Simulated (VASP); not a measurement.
Computed with modified Becke-Johnson potential (mBJ), VASP's PBE PAW potentials (set 64) (plane waves; VASP).

VASP input:

File KPOINTS_OPT:
```
k-points along high-symmetry lines
15
Line-mode
Reciprocal
  0.000000   0.000000   0.000000 ! GAMMA
  0.500000   0.500000   0.000000 ! S

  0.000000   0.000000   0.000000 ! GAMMA
  0.000000   0.000000   0.500000 ! Z

  0.000000   0.000000   0.000000 ! GAMMA
  0.500000   0.000000   0.000000 ! X

  0.000000   0.000000   0.000000 ! GAMMA
  0.000000   0.500000   0.000000 ! Y

  0.000000   0.000000   0.000000 ! GAMMA
  0.500000   0.000000   0.500000 ! U

  0.000000   0.000000   0.000000 ! GAMMA
  0.000000   0.500000   0.500000 ! T

  0.500000   0.500000   0.000000 ! S
  0.500000   0.500000   0.500000 ! R

  0.000000   0.000000   0.500000 ! Z
  0.500000   0.500000   0.500000 ! R
```

**KPOINTS**
```
Automatic mesh
0
Gamma
4 6 6
0 0 0
```

### POSCAR
```
Ge
1.0
  5.7758642352   0.0000000000   0.0000000000
  0.0000000000   4.1531177342   0.0000000000
  0.0000000000   0.0000000000   3.9667542118
Ge
4
Cart
  5.7553383969   0.0000000000   0.0000000000
  1.4644918971   0.0000000000   1.9833771059
  2.8674062793   2.0765588671   1.9833771059
  4.3524240147   2.0765588671   0.0000000000
```

### INCAR
```
SYSTEM = Ge
PREC = Accurate
ENCUT = 400
EDIFF = 1E-6
NELM = 200
ALGO = Normal
LREAL = .FALSE.
LASPH = .TRUE.
ISMEAR = 0
SIGMA = 0.05
METAGGA = MBJ
LMIXTAU = .TRUE.
LMAXMIX = 4
LWAVE = .FALSE.
LCHARG = .FALSE.
LORBIT = 11
ISIF = 0
```

POTCAR, in this order: Ge_d (PBE.64 set). Program: vasp_std. Read from the step before: WAVECAR.

What VASP printed:

File OSZICAR:
```
       N       E                     dE             d eps       ncg     rms          rms(c)
DAV:   1     0.436828185969E+03    0.43683E+03   -0.69297E+00  3977   0.302E+01    0.249E+00
DAV:   2     0.436742989966E+03   -0.85196E-01   -0.26543E+00  3227   0.103E+01    0.197E+00
DAV:   3     0.437659901871E+03    0.91691E+00   -0.17179E-01  3717   0.403E+00    0.117E+00
DAV:   4     0.438800544916E+03    0.11406E+01   -0.34558E-01  3352   0.353E+00    0.353E-01
DAV:   5     0.438885471432E+03    0.84927E-01   -0.12577E-01  3334   0.283E+00    0.248E-01
DAV:   6     0.439113947774E+03    0.22848E+00   -0.85655E-03  3624   0.500E-01    0.816E-02
DAV:   7     0.439192326390E+03    0.78379E-01   -0.67550E-03  3312   0.406E-01    0.520E-02
DAV:   8     0.439226416653E+03    0.34090E-01   -0.30908E-03  3315   0.240E-01    0.292E-02
DAV:   9     0.439235457329E+03    0.90407E-02   -0.41731E-04  3895   0.247E-01    0.147E-02
DAV:  10     0.439245601009E+03    0.10144E-01   -0.13662E-04  3293   0.496E-02    0.640E-03
DAV:  11     0.439249309745E+03    0.37087E-02   -0.28079E-05  2520   0.292E-02    0.364E-03
DAV:  12     0.439250149581E+03    0.83984E-03   -0.49498E-06  2770   0.104E-02    0.263E-03
DAV:  13     0.439250211611E+03    0.62031E-04   -0.68157E-07  2122   0.774E-03    0.182E-03
DAV:  14     0.439248577904E+03   -0.16337E-02   -0.12791E-06  2133   0.441E-03    0.674E-04
DAV:  15     0.439248681423E+03    0.10352E-03   -0.23881E-07  1708   0.420E-03    0.623E-04
DAV:  16     0.439248166881E+03   -0.51454E-03   -0.58115E-08  1665   0.170E-03    0.270E-04
DAV:  17     0.439247999804E+03   -0.16708E-03   -0.26512E-08  1630   0.186E-03    0.178E-04
DAV:  18     0.439247847561E+03   -0.15224E-03   -0.15599E-08  1616   0.901E-04    0.127E-04
DAV:  19     0.439247769271E+03   -0.78290E-04   -0.78723E-09  1612   0.652E-04    0.500E-05
DAV:  20     0.439247724984E+03   -0.44287E-04   -0.17345E-09  1612   0.335E-04    0.232E-05
DAV:  21     0.439247712172E+03   -0.12812E-04   -0.74844E-10  1608   0.197E-04    0.168E-05
DAV:  22     0.439247688213E+03   -0.23959E-04   -0.37341E-10  1608   0.138E-04    0.179E-05
DAV:  23     0.439247695643E+03    0.74296E-05   -0.29560E-10  1599   0.100E-04    0.113E-05
DAV:  24     0.439247689248E+03   -0.63953E-05   -0.60884E-11  1599   0.576E-05    0.551E-06
DAV:  25     0.439247686179E+03   -0.30685E-05   -0.22687E-11  1599   0.362E-05    0.438E-06
DAV:  26     0.439247685390E+03   -0.78922E-06   -0.93894E-12  1599   0.258E-05
   1 F= 0.43924769E+03 E0= 0.43924788E+03  d E =-.382847E-03
       N       E                     dE             ncg
       N       E                     dE             ncg
       N       E                     dE             ncg
```

OUTCAR:
```
------------------------ aborting loop because EDIFF is reached ----------------------------------------
  volume of cell :       95.15
      direct lattice vectors                 reciprocal lattice vectors
     5.775864235  0.000000000  0.000000000     0.173134263  0.000000000  0.000000000
     0.000000000  4.153117734  0.000000000     0.000000000  0.240782965  0.000000000
     0.000000000  0.000000000  3.966754212     0.000000000  0.000000000  0.252095277
 POSITION                                       TOTAL-FORCE (eV/Angst)
 -----------------------------------------------------------------------------------
      5.75534      0.00000      0.00000         0.562961     -0.000000     -0.000000
      1.46449      0.00000      1.98338        -0.562961     -0.000000      0.000000
      2.86741      2.07656      1.98338         0.562961      0.000000     -0.000000
      4.35242      2.07656      0.00000        -0.562961     -0.000000      0.000000
 -----------------------------------------------------------------------------------
    total drift:                               -0.000000     -0.000000      0.000000
  FREE ENERGIE OF THE ION-ELECTRON SYSTEM (eV)
  ---------------------------------------------------
  free  energy   TOTEN  =       439.2476853898 eV

  energy  without entropy=      439.2480682364  energy(sigma->0) =      439.24787681

     CMBJ =    1.0000

     CMBJA=   -0.0120

     CMBJB=    1.0230

     CMBJE=    0.5000

    CMBJ =    1.2115

 total charge

# of ion       s       p       d       tot
------------------------------------------
    1        0.999   1.199  10.014  12.212
    2        0.999   1.199  10.014  12.212
    3        0.999   1.199  10.014  12.212
    4        0.999   1.199  10.014  12.212
--------------------------------------------------
tot          3.997   4.797  40.054  48.849
```
(Selected blocks of OUTCAR.)

**OUTCAR**
```
 val. band max:        4.7691931388   @ k =   0.0000   0.0000   0.0000

 cond. band min:       4.7945732154   @ k =   0.0000   0.0000   0.0000


 Fermi energy:         4.7813637696

 k-point     1 :       0.0000    0.0000    0.0000
  band No.  band energies     occupation
      1     -20.5461      2.00000
      2     -20.5255      2.00000
      3     -20.5212      2.00000
      4     -20.5034      2.00000
      5     -20.4906      2.00000
      6     -20.4485      2.00000
      7     -20.4457      2.00000
      8     -20.4448      2.00000
      9     -20.4426      2.00000
     10     -20.3488      2.00000
     11     -20.3475      2.00000
     12     -20.3210      2.00000
     13     -20.3019      2.00000
     14     -20.2977      2.00000
     15     -20.2872      2.00000
     16     -20.2733      2.00000
     17     -20.2579      2.00000
     18     -20.2576      2.00000
     19     -20.2506      2.00000
     20     -20.2339      2.00000
     21      -7.6936      2.00000
     22      -4.0792      2.00000
     23      -3.9117      2.00000
     24       1.4876      2.00000
     25       2.0363      2.00000
     26       4.3370      2.00000
     27       4.4966      2.00000
     28       4.7692      1.26933
     29       4.7946      0.70869
     30       5.5103      0.00000
     31       6.2288      0.00000
     32       7.1584      0.00000
     33       7.4543      0.00000

 k-point     2 :       0.2500    0.0000    0.0000
  band No.  band energies     occupation
      1     -20.5428      2.00000
      2     -20.5252      2.00000
      3     -20.5212      2.00000
      4     -20.5047      2.00000
      5     -20.4967      2.00000
      6     -20.4802      2.00000
      7     -20.4353      2.00000
      8     -20.4307      2.00000
      9     -20.4031      2.00000
     10     -20.3838      2.00000
     11     -20.3526      2.00000
     12     -20.3131      2.00000
     13     -20.3104      2.00000
     14     -20.2934      2.00000
     15     -20.2735      2.00000
...
```

mBJ is a potential without an energy functional, so only the levels count.

The compound is Ge in the diamond structure. This cell is strained unequally along its three axes, which lowers the symmetry from cubic to orthorhombic (Imma).
